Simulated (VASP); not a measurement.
A 63-atom supercell of GaP (zinc blende) holds P vacancy in charge state +2. It is relaxed twice, with the total moment held at 1 and at 3 μB. Calculation: PBE GGA, VASP's PBE PAW potentials (set 64) (plane waves; VASP 6.6.1). Numerical set-up: PREC = Normal, LREAL = Auto, ISYM = 0, NELECT = 249.0, EDIFF = 1E-5, 400 eV cut-off, 1×1×1 Γ-centred mesh, Gaussian smearing of 0.050 eV, potentials Ga P.

The cell is charged, with a uniform compensating background. The supercell is sampled at Γ alone, which is coarse: total energies, pressure and levels can be off, energies of defects by several tenths of an eV.

Problem. Which spin state lies lower, and by how much?

Solution. The state with 1 μB lies lower, by 1.40 eV. In it the unpaired spin is a hole at the top of the valence band, spread over the cell and not bound at the vacancy. So this is in effect a vacancy of charge +1 with a band hole, and the energy isn't a spin splitting of a localised +2 defect. The 3 μB state also has an electron lifted from the valence band into a level in the gap.

The cell is a supercell with a defect, built from GaP (zinc blende).
